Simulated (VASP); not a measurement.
Energy against volume of Mg₂Sn (antifluorite). Level of theory: PBE GGA with D3 dispersion (zero damping), VASP's PBE PAW potentials (set 64) (plane waves; VASP). Settings: 520 eV cut-off, 8×8×8 Γ-centred mesh, first-order Methfessel-Paxton smearing of 0.10 eV, potentials Mg Sn_d.

```tsv
V (Å³/atom)	E (eV/atom)
24.745	-2.69098
25.511	-2.69404
26.276	-2.69099
27.041	-2.68274
```

Task: Fit these four points and predict the energy of the run at 23.980 Å³/atom.

Result: A cubic in V^(−2/3), the third-order Birch-Murnaghan form, passes through the four points with V0 = 25.49 Å³/atom and B0 = 43 GPa, and gives -2.6808 eV/atom there. The run gave -2.6808 eV/atom, -0.0 meV/atom from the fit; all five points give B0 = 43 GPa.

The compound is Mg2Sn in the antifluorite structure. It was relaxed first.
